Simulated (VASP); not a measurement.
Calculation: PBEsol GGA, VASP's PBE PAW potentials (set 64) (plane waves; VASP).

VASP ran on this input.

### KPOINTS
```
Automatic mesh
0
Gamma
4 4 4
0 0 0
```

**INCAR**
```
# general
SYSTEM  = K3BrO
PREC    = Accurate
ENCUT   = 400   # plane-wave cut-off (eV)
LREAL   = .FALSE.   # projection in real space or not
LASPH   = .TRUE.   # aspherical one-centre terms

# electronic loop
EDIFF   = 1E-6   # SCF stop (eV)
NELM    = 100   # most electronic steps
ALGO    = Normal   # blocked Davidson
LMAXMIX = 4

# smearing
ISMEAR  = 0
SIGMA   = 0.01   # width (eV)

# functional
GGA     = PS

# ions
ISIF    = 2

# output
LWAVE   = .FALSE.
LCHARG  = .FALSE.
```

**POSCAR**
```
K3BrO
1
    5.0672510000     0.0000000000     0.0000000000
    0.0000000000     5.0672510000     0.0000000000
    0.0000000000     0.0000000000     5.0672510000
K Br O
3 1 1
Direct
  0.0000000000   0.0000000000   0.5000000000
  0.5000000000   0.0000000000   0.0000000000
  0.0000000000   0.5000000000   0.0000000000
  0.5000000000   0.5000000000   0.5000000000
  0.0000000000   0.0000000000   0.0000000000
```

POTCAR, in this order: K_sv Br O (PBE.64 set). Program: vasp_std.

Q: Predict the energy per atom (σ→0), band gap (on the k-mesh).

A: 
```json
{
 "energy per atom (σ→0)": "-3.428 eV/atom",
 "band gap (on the k-mesh)": "0.97 eV"
}
```

File OSZICAR:
```
...
DAV:   9    -0.171352435828E+02    0.20731E-01   -0.26146E-01   600   0.182E+00    0.416E-01
DAV:  10    -0.171403678131E+02   -0.51242E-02   -0.62048E-02   600   0.957E-01    0.263E-01
DAV:  11    -0.171392820014E+02    0.10858E-02   -0.13488E-02   600   0.499E-01    0.719E-02
DAV:  12    -0.171393550805E+02   -0.73079E-04   -0.16808E-03   640   0.144E-01    0.304E-02
DAV:  13    -0.171393881741E+02   -0.33094E-04   -0.33136E-04   592   0.755E-02    0.184E-02
DAV:  14    -0.171393835879E+02    0.45862E-05   -0.35966E-05   616   0.226E-02    0.400E-03
DAV:  15    -0.171393842668E+02   -0.67888E-06   -0.30356E-06   576   0.875E-03
   1 F= -.17139384E+02 E0= -.17139384E+02  d E =-.418006E-21
```

The structure comes from a computed database's K3BrO entry (Pm-3m); how it stands against other phases isn't given here. The cell was rescaled from that entry's and not relaxed at this level; it is slightly compressed, with a computed pressure of about 0.8 GPa.
